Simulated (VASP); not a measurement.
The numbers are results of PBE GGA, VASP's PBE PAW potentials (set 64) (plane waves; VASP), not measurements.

A VASP calculation is set up with these files.

File KPOINTS:
```
Automatic mesh
0
gamma
  7 7 6
0 0 0
```

**POSCAR**
```
Li3N
1
    1.7792374350    -3.0817299028     0.0000000000
    1.7792374350     3.0817299028     0.0000000000
    0.0000000000     0.0000000000     3.7872760695
Li N
3 1
Direct
  0.3333330000   0.6666670000   0.0000000000
  0.6666670000   0.3333330000   0.0000000000
  0.0000000000   0.0000000000   0.5000000000
  0.0000000000   0.0000000000   1.0000000000
```

**INCAR**
```
! general
SYSTEM  =  Li3N
PREC    =  Accurate
ENCUT   =  520
LREAL   =  .FALSE.
LASPH   =  .TRUE.

! electronic loop
EDIFF   =  1E-7
NELM    =  100
ALGO    =  Normal

! smearing
ISMEAR  =  0
SIGMA   =  0.05

! functional
GGA     =  PE

! ions
IBRION  =  2
NSW     =  30
ISIF    =  4
EDIFFG  =  -0.01

! output
LWAVE   =  .FALSE.
LCHARG  =  .FALSE.
```

POTCAR, in this order: Li_sv N (PBE.64 set). Program: vasp_std.

Q: What does the run give for the energy per atom (σ→0), pressure?

A: 
| Quantity | Value |
|---|---|
| energy per atom (σ→0) | -3.898 eV/atom |
| pressure | 3.87 GPa |

### OSZICAR
```
...
DAV:  10    -0.155915160315E+02   -0.91485E-03   -0.40011E-03   894   0.395E-01    0.805E-02
DAV:  11    -0.155913646276E+02    0.15140E-03   -0.15443E-03   918   0.196E-01    0.232E-02
DAV:  12    -0.155913688663E+02   -0.42387E-05   -0.12035E-04   882   0.761E-02    0.145E-02
DAV:  13    -0.155913667767E+02    0.20896E-05   -0.19355E-05   969   0.286E-02    0.111E-03
DAV:  14    -0.155913665479E+02    0.22880E-06   -0.85926E-07  1056   0.751E-03    0.102E-03
DAV:  15    -0.155913663831E+02    0.16478E-06   -0.12321E-07   535   0.219E-03    0.184E-04
DAV:  16    -0.155913663732E+02    0.99055E-08   -0.98944E-09   457   0.113E-03
   1 F= -.15591366E+02 E0= -.15591366E+02  d E =-.155914E+02
```

The compound is Li3N in the alpha structure. This cell is one point of a volume scan, at 0.94 of the reference volume.
